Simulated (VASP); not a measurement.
OSZICAR of a VASP run on Mg3Sb2 (a-la2o3):

OSZICAR:
```
       N       E                     dE             d eps       ncg     rms          rms(c)
DAV:   1     0.182745659507E+01    0.18275E+01   -0.54697E+03   408   0.105E+03
DAV:   2    -0.628712308396E+02   -0.64699E+02   -0.60177E+02   504   0.147E+02
DAV:   3    -0.671868681327E+02   -0.43156E+01   -0.40481E+01   532   0.396E+01
DAV:   4    -0.672704416521E+02   -0.83574E-01   -0.83504E-01   504   0.587E+00
DAV:   5    -0.672716486854E+02   -0.12070E-02   -0.12069E-02   500   0.897E-01    0.413E+00
DAV:   6    -0.660708036366E+02    0.12008E+01   -0.99003E-01   444   0.560E+00    0.300E+00
DAV:   7    -0.652259472888E+02    0.84486E+00   -0.41693E-01   448   0.481E+00    0.154E+00
DAV:   8    -0.655249137285E+02   -0.29897E+00   -0.69311E-01   448   0.571E+00    0.679E-01
DAV:   9    -0.654942818514E+02    0.30632E-01   -0.69864E-02   424   0.240E+00    0.413E-01
DAV:  10    -0.654868830139E+02    0.73988E-02   -0.27847E-02   464   0.109E+00    0.149E-01
DAV:  11    -0.655266139827E+02   -0.39731E-01   -0.55592E-02   428   0.234E+00    0.408E-02
DAV:  12    -0.655268745329E+02   -0.26055E-03   -0.16337E-03   500   0.278E-01    0.763E-02
DAV:  13    -0.655269393191E+02   -0.64786E-04   -0.58457E-05   480   0.651E-02    0.953E-02
DAV:  14    -0.655266247689E+02    0.31455E-03   -0.10869E-03   440   0.323E-01    0.159E-02
DAV:  15    -0.655270106777E+02   -0.38591E-03   -0.12221E-03   420   0.327E-01    0.398E-02
DAV:  16    -0.655270897916E+02   -0.79114E-04   -0.12096E-04   432   0.110E-01    0.421E-02
DAV:  17    -0.655270952180E+02   -0.54264E-05   -0.85426E-06   472   0.356E-02    0.334E-02
DAV:  18    -0.655270860621E+02    0.91559E-05   -0.40191E-05   448   0.432E-02    0.159E-02
DAV:  19    -0.655270883468E+02   -0.22847E-05   -0.18175E-06   424   0.121E-02    0.122E-02
DAV:  20    -0.655270904028E+02   -0.20560E-05   -0.19963E-06   432   0.145E-02    0.901E-03
DAV:  21    -0.655270904021E+02    0.73999E-09   -0.43455E-07   444   0.511E-03
   1 F= -.65527090E+02 E0= -.65527090E+02  d E =-.655271E+02
```

Problem. Which electronic solver shows in the log?

Solution. It is blocked Davidson (ALGO = Normal, or the opening steps of other solvers). The INCAR had ALGO = Normal.

Problem. Can the final energy be trusted as converged?

Solution. Self-consistency was reached. It stopped with EDIFF = 1E-7, NELM = 100, NSW = 30 and EDIFFG = -0.01 after 1 ionic step (r2SCAN+rVV10, plane waves, VASP's PBE PAW potentials (set 64)).

The compound is Mg3Sb2 in the a-la2o3 structure. It was relaxed first.
